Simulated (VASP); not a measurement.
# Si3Ge4S14 in VASP: further runs

Runs on Si3Ge4S14. Level: PBE+D3(BJ). Tasks: molecular dynamics.

Everything below comes from runs of VASP 6.6.1. Logs are shortened: lines on timing, memory, paths and dates and some standing lists are left out, and cuts for length are marked.

### 1 The cell of the first run

The cell holds a disordered packing, 21 atoms: a = 8.028 Å, b = 8.035 Å, c = 8.401 Å, α = 90.53°, β = 94.44°, γ = 86.98°.

### 2 Molecular dynamics, PBE+D3(BJ)

INCAR reads:

```
ALGO = Normal
EDIFF = 1E-5
ENCUT = 350
GGA = PE
GGA_COMPAT = False
IBRION = 0
ISIF = 2
ISMEAR = -1
ISYM = -1
IVDW = 12
LANGEVIN_GAMMA = 30 30 30
LASPH = True
LCHARG = False
LREAL = Auto
LWAVE = False
MAXMIX = 40
MDALGO = 3
NBANDS = 92
NELM = 120
NELMIN = 4
NSW = 40
POTIM = 3.0
PREC = Normal
RANDOM_SEED = 31533 0 0
SIGMA = 0.1551
TEBEG = 1800.0
TEEND = 1800.0
```

KPOINTS reads:

```
explicit points
1
Reciprocal
  0.25000000   0.25000000   0.25000000 1
```

POSCAR reads:

```
Si3Ge4S14
1.0
    8.0188790000      0.2111490000     -0.3179740000
    0.2111490000      8.0318190000     -0.0335780000
   -0.3179740000     -0.0335780000      8.3953550000
Si S Ge
3 14 4
Direct
    0.8395885745      0.4761560793      0.7011427679
    0.0708607521      0.8758354708      0.8405456159
    0.1424651450      0.4496668177      0.1900320464
    0.5556614066      0.8959606331      0.3735951871
    0.8002283620      0.6616309020      0.9408485136
    0.0708568713      0.3192798812      0.9993857359
    0.5818155209      0.9342546392      0.0496476767
    0.3337573144      0.6590492773      0.1820716001
    0.5852722116      0.4293964482      0.6787059547
    0.5767774969      0.0617789870      0.7435727735
    0.7353737317      0.3460774895      0.2133784693
    0.3524582586      0.3282903486      0.3201405813
    0.7952282449      0.1232634727      0.6776321114
    0.2309598379      0.0691447036      0.5588021810
    0.2968915627      0.7528329512      0.8455571412
    0.9134092899      0.7490437433      0.6428404990
    0.0618614091      0.4116280405      0.5120762285
    0.6090031809      0.2021708036      0.4125810747
    0.3278747661      0.7348693729      0.4730128487
    0.8126944729      0.1147156887      0.1247268884
    0.4938854930      0.4929266854      0.9815481368
```

Potentials or basis: VASP PAW PBE potentials, release 64 (Si, S, Ge_d).

The run is started by

```bash
cat potpaw_PBE.64/Si/POTCAR potpaw_PBE.64/S/POTCAR potpaw_PBE.64/Ge_d/POTCAR > POTCAR
mpirun -np 1 vasp_std > vasp.out
```

OUTCAR:

```text
EDIFF = 1E-5
   ENCUT = 350
   GGA = PE
   IBRION = 0
   ISIF = 2
   ISMEAR = -1
   ISYM = -1
   IVDW = 12
   LASPH = True
   LREAL = Auto
   NELM = 120
   NELMIN = 4
   NSW = 40
   POTIM = 3.0
   PREC = Normal
   TEBEG = 1800.0
 IVDW          = 12

 ion  position               nearest neighbor table
   1  0.840  0.476  0.701-   9 2.09  16 2.37  17 2.51   5 2.52  13 2.88
   2  0.071  0.876  0.841-  15 2.02  16 2.27
   3  0.142  0.450  0.190-   6 1.97  12 2.13   8 2.34  17 2.85
   4  0.556  0.896  0.374-  19 2.49  18 2.53   7 2.77
   5  0.800  0.662  0.941-   1 2.52
   6  0.071  0.319  0.999-   3 1.97
   7  0.582  0.934  0.050-  20 2.45   4 2.77  10 2.77
   8  0.334  0.659  0.182-   3 2.34  19 2.52  21 2.53
   9  0.585  0.429  0.679-   1 2.09  21 2.74
  10  0.577  0.062  0.744-  13 1.97   7 2.77
  11  0.735  0.346  0.213-  20 2.08  18 2.36  21 2.86
  12  0.352  0.328  0.320-   3 2.13  18 2.33
  13  0.795  0.123  0.678-  10 1.97  18 2.65   1 2.88
  14  0.231  0.069  0.559-
  15  0.297  0.753  0.846-   2 2.02  21 2.75
  16  0.913  0.749  0.643-   2 2.27   1 2.37
  17  0.062  0.412  0.512-   1 2.51   3 2.85
  18  0.609  0.202  0.413-  12 2.33  11 2.36   4 2.53  13 2.65
  19  0.328  0.735  0.473-   4 2.49   8 2.52
  20  0.813  0.115  0.125-  11 2.08   7 2.45
  21  0.494  0.493  0.982-   8 2.53   9 2.74  15 2.75  11 2.86

IMPORTANT INFORMATION: All symmetrisations will be switched off!
NOSYMM: (Re-)initialisation of all symmetry stuff for point group C_1.

----------------------------------------------------------------------------------------

                                     Primitive cell

  volume of cell :     539.5219

  direct lattice vectors                    reciprocal lattice vectors
     8.018879000  0.211149000 -0.317974000     0.124978888 -0.003265843  0.004720512
     0.211149000  8.031819000 -0.033578000    -0.003265843  0.124592220  0.000374624
    -0.317974000 -0.033578000  8.395355000     0.004720512  0.000374624  0.119293774

  length of vectors
     8.027958133  8.034664139  8.401441574     0.125110637  0.124635578  0.119387721

  position of ions in fractional coordinates (direct lattice)
     0.839588574  0.476156079  0.701142768
     0.070860752  0.875835471  0.840545616
     0.142465145  0.449666818  0.190032046
     0.555661407  0.895960633  0.373595187
     0.800228362  0.661630902  0.940848514
     0.070856871  0.319279881  0.999385736
[... 13 lines left out ...]
     0.812694473  0.114715689  0.124726888
     0.493885493  0.492926685  0.981548137

  ion indices of the primitive-cell ions
   primitive index   ion index
                 1           1
                 2           2
                 3           3
                 4           4
                 5           5
                 6           6
[... 13 lines left out ...]
                20          20
[... 37 lines left out ...]
   ISIF   =      2    stress and relaxation
   ISYM   =     -1    0-nonsym 1-usesym 2-fastsym
   POTIM  = 3.0000    time-step for ionic-motion
   TEBEG  = 1800.0;   TEEND  =1800.0 temperature during run
   PSTRESS=    0.0 pullay stress
   NELECT =     152.0000    total number of electrons
   NUPDOWN=      -1.0000    fix difference up-down
   EMIN   =  10.00;   EMAX   =-10.00  energy-range for DOS
   EFERMI =   0.00;   METHOD = LEGACY
   ISMEAR =    -1;   SIGMA  =   0.16  broadening in eV -4-tet -1-fermi 0-gaus
   EFERMI_NEDOS =   21; number of points for ismear=-14 and -15
   IALGO  =     38    algorithm
   IMIX   =      4    mixing-type and parameters
     AMIX     =   0.40;   BMIX     =  1.00
     AMIX_MAG =   1.60;   BMIX_MAG =  1.00
  volume/ion in A,a.u.               =      25.69       173.37
  Fermi-wavevector in a.u.,A,eV,Ry     =   1.073214  2.028080 15.671032  1.151788
  Thomas-Fermi vector in A             =   2.209007
   LORBIT       =      0    0 simple, 1 ext, 2 COOP (PROOUT), +10 PAW based schemes
   GGA     = PE    functional components
   LHFCALC =     F    Hartree Fock is set to
   AEXX    =    0.0000 exact exchange contribution
   IVDW    =    12    specifies the selected vdW correction
   LEPSILON=     F    determine dielectric tensor
   LRPA    =     F    only Hartree local field effects (RPA)
 molecular dynamics for ions
 non-spin polarized calculation
  energy-cutoff  :      350.00
  volume of cell :      539.52
 maximum number of plane-waves:      8030
   NGX = 25   NGY = 25   NGZ = 25

--------------------------------------- Ionic step        1  -------------------------------------------

 number of electron     152.0000016 magnetization

 Free energy of the ion-electron system (eV)
  ---------------------------------------------------
  ext. energy  EPLUGINS =         0.00000000
  ---------------------------------------------------
  free energy    TOTEN  =       -83.99239660 eV

  energy without entropy =      -82.98990397  energy(sigma->0) =      -83.49115029

------------------------ aborting loop because EDIFF is reached ----------------------------------------

 Edisp (eV)   -5.31127

 E8    (eV) :    -2.0416
[... 188 lines left out ...]
  ENERGY OF THE ELECTRON-ION-THERMOSTAT SYSTEM (eV)
  ---------------------------------------------------
% ion-electron   TOTEN  =       -89.540640  see above
  kinetic energy EKIN   =         4.044174
  kin. lattice  EKIN_LAT=         0.000000  (temperature 1489.85 K)
  nose potential ES     =         0.000000
  nose kinetic   EPS    =         0.000000
  ---------------------------------------------------
  total energy   ETOTAL =       -85.496466 eV

[... ionic steps 4 to 37 ...]

--------------------------------------- Ionic step       38  -------------------------------------------

 number of electron     152.0000046 magnetization

------------------------ aborting loop because EDIFF is reached ----------------------------------------
[... 133 lines left out ...]
--------------------------------------- Ionic step       40  -------------------------------------------

 number of electron     152.0000142 magnetization

 Free energy of the ion-electron system (eV)
  ---------------------------------------------------
  ext. energy  EPLUGINS =         0.00000000
  ---------------------------------------------------
  free energy    TOTEN  =       -86.93072208 eV

  energy without entropy =      -86.07483239  energy(sigma->0) =      -86.50277723

 E-fermi :   2.7599     XC(G=0):  -8.4506

 val. band max:        2.6088972046   @ k =   0.2500   0.2500   0.2500
 cond. band min:       2.8523243784   @ k =   0.2500   0.2500   0.2500
 fundamental gap:      0.2434271737
 Fermi energy:         2.7599011643

 k-point     1 :       0.2500    0.2500    0.2500
  band No.  band energies     occupation
      1     -22.1365      2.00000
      2     -22.1091      2.00000
      3     -22.0859      2.00000
      4     -22.0729      2.00000
      5     -22.0556      2.00000
      6     -22.0441      2.00000
[... 80 lines left out ...]
     87       5.4542      0.00000
     88       5.6803      0.00000
 [bands above 88 left out]

------------------------ aborting loop because EDIFF is reached ----------------------------------------

 Edisp (eV)   -5.14854

 E8    (eV) :    -1.9722
[... 50 lines left out ...]
  ENERGY OF THE ELECTRON-ION-THERMOSTAT SYSTEM (eV)
  ---------------------------------------------------
% ion-electron   TOTEN  =       -92.079257  see above
  kinetic energy EKIN   =         6.800343
  kin. lattice  EKIN_LAT=         0.000000  (temperature 2505.21 K)
  nose potential ES     =         0.000000
  nose kinetic   EPS    =         0.000000
  ---------------------------------------------------
  total energy   ETOTAL =       -85.278914 eV
```

CONTCAR:

```text
Si3Ge4S14
   1.00000000000000
     8.0188790000000001    0.2111490000000000   -0.3179740000000000
     0.2111490000000000    8.0318190000000005   -0.0335780000000000
    -0.3179740000000000   -0.0335780000000000    8.3953550000000003
  Si              S               Ge
     3    14     4
Direct
     0.7693131367473462    0.4372762366213485    0.7027895452084778
     0.0292577346519889    0.9388715049699813    0.7234130361961923
     0.0768425193896781    0.3609819081300648    0.2233718590368690
     0.5567723253425148    0.8354816493639851    0.3671152748160597
     0.7722177396670548    0.6031520477282670    0.9457816832202939
     0.0319522308150255    0.2549842312126105    0.9896151011320556
[... 13 lines left out ...]
     0.8427404508534181    0.1353483179306671    0.1271305193862770
     0.5027736544412686    0.5049915519112580    0.9254801576179033

 -0.74353055E-02  0.27852713E-02 -0.15302099E-01
 -0.10919971E-01  0.76820899E-02 -0.89707662E-02
 -0.11572711E-01  0.10725693E-01  0.12275132E-02
  0.29687026E-02 -0.26952270E-02  0.99420930E-02
 -0.31044126E-02  0.38739760E-02 -0.82999867E-02
  0.11539527E-01  0.25426858E-03  0.32113613E-02
[... 13 lines left out ...]
 -0.71546084E-02 -0.39281292E-02 -0.49815479E-04
 -0.25345237E-02 -0.56084774E-02 -0.20848804E-02

           1
   3.00000000000000
  0.10000000E+01  0.00000000E+00  0.00000000E+00  0.00000000E+00
  0.76628138E+00  0.43837296E+00  0.69721104E+00
  0.24961132E-01  0.94183980E+00  0.72005656E+00
  0.72415784E-01  0.36510569E+00  0.22365933E+00
  0.55805260E+00  0.83445632E+00  0.37071238E+00
  0.77089829E+00  0.60462114E+00  0.94277166E+00
  0.36321809E-01  0.25496982E+00  0.99092809E+00
[... 55 lines left out ...]
  0.00000000E+00  0.00000000E+00  0.00000000E+00
  0.00000000E+00  0.00000000E+00  0.00000000E+00
```

Wall time 7.1 min (1 thread of Intel Xeon 6975P-C (Granite Rapids), shared host); peak memory 0.34 GiB.

Results:

* Dispersion energy per atom: -0.245 eV

Step by step:
| step | potential energy change (eV) | largest force (eV/Å) | pressure (GPa) | volume (Å³) | temperature (K) |
| --- | --- | --- | --- | --- | --- |
| 1 | 0.0000 | 3.7121 | -2.15 | 539.52 | 1550 |
| 2 | -0.0807 | 3.3899 | -2.27 | 539.52 | 1518 |
| 3 | -0.2370 | 2.6933 | -2.40 | 539.52 | 1490 |
| 4 | -0.4363 | 2.2610 | -2.65 | 539.52 | 1504 |
| 5 | -0.6646 | 2.3826 | -2.99 | 539.52 | 1750 |
| 6 | -0.9084 | 2.3055 | -3.36 | 539.52 | 1858 |
| 7 | -1.0387 | 2.4002 | -3.56 | 539.52 | 1841 |
| 8 | -1.1730 | 2.0715 | -3.76 | 539.52 | 1890 |
| 9 | -1.2984 | 2.5389 | -3.80 | 539.52 | 1888 |
| 10 | -1.3939 | 2.8993 | -3.96 | 539.52 | 1856 |
| 11 | -1.3404 | 3.4466 | -4.14 | 539.52 | 1712 |
| 12 | -1.3167 | 3.6550 | -4.33 | 539.52 | 1698 |
| 13 | -1.1723 | 3.6071 | -4.46 | 539.52 | 1588 |
| 14 | -1.1216 | 2.9060 | -4.48 | 539.52 | 1533 |
| 15 | -1.0926 | 2.1271 | -4.46 | 539.52 | 1525 |
| 16 | -1.0843 | 2.4034 | -4.29 | 539.52 | 1477 |
| 17 | -1.1088 | 2.6706 | -3.99 | 539.52 | 1523 |
| 18 | -1.1054 | 2.9433 | -3.67 | 539.52 | 1638 |
| 19 | -1.2479 | 3.3489 | -3.27 | 539.52 | 1841 |
| 20 | -1.3730 | 3.6419 | -2.95 | 539.52 | 1718 |
| 21 | -1.5159 | 3.5733 | -2.77 | 539.52 | 1624 |
| 22 | -1.5702 | 3.4027 | -2.54 | 539.52 | 1723 |
| 23 | -1.6422 | 3.0276 | -2.47 | 539.52 | 1709 |
| 24 | -1.7298 | 3.0603 | -2.35 | 539.52 | 1607 |
| 25 | -1.8705 | 2.9367 | -2.30 | 539.52 | 1548 |
| 26 | -1.9520 | 2.3813 | -2.36 | 539.52 | 1564 |
| 27 | -1.9775 | 2.6917 | -2.30 | 539.52 | 1556 |
| 28 | -2.0000 | 3.1885 | -2.10 | 539.52 | 1565 |
| 29 | -2.0258 | 2.8083 | -1.87 | 539.52 | 1563 |
| 30 | -2.0177 | 3.6709 | -1.63 | 539.52 | 1520 |
| 31 | -1.8671 | 4.5638 | -1.28 | 539.52 | 1478 |
| 32 | -1.7179 | 4.7783 | -1.02 | 539.52 | 1532 |
| 33 | -1.7881 | 5.9855 | -0.87 | 539.52 | 1782 |
| 34 | -2.1290 | 5.5964 | -1.03 | 539.52 | 2038 |
| 35 | -2.4956 | 4.7413 | -1.11 | 539.52 | 2015 |
| 36 | -2.8399 | 3.1819 | -1.26 | 539.52 | 2171 |
| 37 | -3.0742 | 2.4102 | -1.37 | 539.52 | 2492 |
| 38 | -3.1337 | 2.4298 | -1.32 | 539.52 | 2592 |
| 39 | -3.0387 | 2.5154 | -1.20 | 539.52 | 2591 |
| 40 | -2.7756 | 3.0574 | -0.99 | 539.52 | 2505 |

Caveat: the cutoff is under 1.25 times the usual one of these potentials, so pressure, stress and relaxed cells hold a basis-set (Pulay) error.

### 3 Molecular dynamics, PBE+D3(BJ)

INCAR reads:

```
ALGO = Normal ; EDIFF = 1E-5
ENCUT = 350 ; GGA = PE
GGA_COMPAT = False ; IBRION = 0
ISIF = 2 ; ISMEAR = -1
ISYM = -1 ; IVDW = 12
LANGEVIN_GAMMA = 30 30 30 ; LASPH = True
LCHARG = True ; LREAL = Auto
LWAVE = False ; MAXMIX = 40
MDALGO = 3 ; NELM = 120
NELMIN = 4 ; NSW = 40
POTIM = 3.0 ; PREC = Normal
RANDOM_SEED = 31534 0 0 ; SIGMA = 0.112
TEBEG = 1300.0 ; TEEND = 1300.0
```

KPOINTS is that of step 2.

POSCAR reads:

```
Si3Ge4S14
1.0
    8.0188790000      0.2111490000     -0.3179740000
    0.2111490000      8.0318190000     -0.0335780000
   -0.3179740000     -0.0335780000      8.3953550000
Si S Ge
3 14 4
Direct
    0.8145219515      0.4462690303      0.7076074903
    0.0594705983      0.8264647893      0.8867131080
    0.2093754271      0.3808591777      0.1859131915
    0.5657617351      0.9148718553      0.3167419394
    0.7610725336      0.6045249922      0.8949543855
    0.1193135279      0.2666641508      0.9782455560
    0.7116619574      0.9295600560      0.0939985731
    0.2745925695      0.6244943448      0.1696787490
    0.5419766364      0.4080226263      0.5967629469
    0.5165354340      0.0448611492      0.8785216110
    0.6607082544      0.3592926215      0.1450468491
    0.2691189175      0.2116327742      0.3418589338
    0.8019841699      0.0993926569      0.7533368794
    0.3590854756      0.0674372147      0.6903917502
    0.2708087797      0.6774125143      0.7765782692
    0.8997699319      0.8770240115      0.6664272426
    0.8860503509      0.4579814913      0.4765351820
    0.6519074006      0.2010127501      0.4117318874
    0.3782874955      0.7633598205      0.5353835882
    0.9337390713      0.1051202825      0.1609570131
    0.4444761218      0.4128165428      0.9458687925
```

Potentials or basis: VASP PAW PBE potentials, release 64 (Si, S, Ge_d).

The run is started by

```bash
cat potpaw_PBE.64/Si/POTCAR potpaw_PBE.64/S/POTCAR potpaw_PBE.64/Ge_d/POTCAR > POTCAR
mpirun -np 1 vasp_std > vasp.out
```

Wall time 6.8 min (1 thread of Intel Xeon 6975P-C (Granite Rapids), shared host); peak memory 0.33 GiB.

The run converged. Its results:

```yaml
Dispersion_energy_per_atom: -0.250 eV
```

The path:
```tsv
step	potential energy change (eV)	largest force (eV/Å)	pressure (GPa)	volume (Å³)	temperature (K)
1	0.0000	2.9212	-1.09	539.52	1278
2	-0.0683	2.1614	-0.96	539.52	1320
3	-0.1071	2.3456	-0.84	539.52	1216
4	-0.1659	2.4314	-0.75	539.52	1023
5	-0.1996	2.4355	-0.69	539.52	1025
6	-0.1917	3.0324	-0.72	539.52	1116
7	-0.2572	3.1512	-0.97	539.52	1170
8	-0.3496	2.7446	-1.27	539.52	1248
9	-0.3794	2.3677	-1.46	539.52	1357
10	-0.2937	2.7316	-1.52	539.52	1288
11	-0.2506	2.8119	-1.53	539.52	1164
12	-0.2212	2.7212	-1.54	539.52	1007
13	-0.1758	2.6812	-1.43	539.52	991
14	-0.1801	2.7651	-1.36	539.52	1192
15	-0.2803	2.4637	-1.39	539.52	1324
16	-0.3433	2.5830	-1.42	539.52	1223
17	-0.4329	2.4104	-1.51	539.52	1222
18	-0.5351	2.2750	-1.57	539.52	1321
19	-0.6323	1.9196	-1.46	539.52	1311
20	-0.6643	2.1823	-1.28	539.52	1239
21	-0.6124	2.7137	-1.00	539.52	1152
22	-0.4346	3.5045	-0.70	539.52	1009
23	-0.3637	4.0734	-0.53	539.52	1059
24	-0.3900	3.7441	-0.39	539.52	1120
25	-0.4858	3.1483	-0.26	539.52	1058
26	-0.6201	3.1277	-0.10	539.52	1106
27	-0.8451	2.9451	0.02	539.52	1225
28	-1.0782	2.1682	0.01	539.52	1280
29	-1.2175	2.2740	-0.01	539.52	1340
30	-1.2905	2.7992	-0.04	539.52	1487
31	-1.3491	3.0537	-0.18	539.52	1479
32	-1.4116	2.6291	-0.44	539.52	1564
33	-1.4693	2.3990	-0.65	539.52	1775
34	-1.5649	3.4190	-0.96	539.52	1880
35	-1.6167	4.1725	-1.23	539.52	1721
36	-1.6906	4.0540	-1.53	539.52	1503
37	-1.8731	3.0301	-1.80	539.52	1641
38	-2.0208	2.0062	-1.93	539.52	1944
39	-2.0324	2.3556	-1.86	539.52	2030
40	-1.8923	2.6349	-1.87	539.52	1862
```

Caveat: the cutoff is under 1.25 times the usual one of these potentials, so pressure, stress and relaxed cells hold a basis-set (Pulay) error.

(Continued in part 2 of 2.)
